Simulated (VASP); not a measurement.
Data:

```
PtC
1.0
    0.00000     2.23257     2.23257
    2.23257     0.00000     2.23257
    2.23257     2.23257     0.00000
Pt C
1 1
Direct
  0.00000   0.00000   0.00000
  0.50000   0.50000   0.50000
```

All values below come from PBE GGA, VASP's PBE PAW potentials (set 64) (plane waves; VASP). Settings: 520 eV cut-off, 16×16×16 Γ-centred mesh, tetrahedra with Blöchl corrections, potentials Pt C.

Question: The job: PtC (relaxed from the rock salt structure, space group Fm-3m), 2 atoms, PBE, static run, 520 eV, 16×16×16 Γ-centred mesh. Roughly how much core time does it take on a busy server core?

Answer: About 10 core-seconds (one run on a shared machine, a rough figure). It had 145 irreducible k-points, 11 bands, up to 612 plane waves and 14 electronic steps.

The structure was generated: PtC was put into the rock salt type (Fm-3m), which need not be its known phase. It was relaxed first, which changed the volume by -7 %.
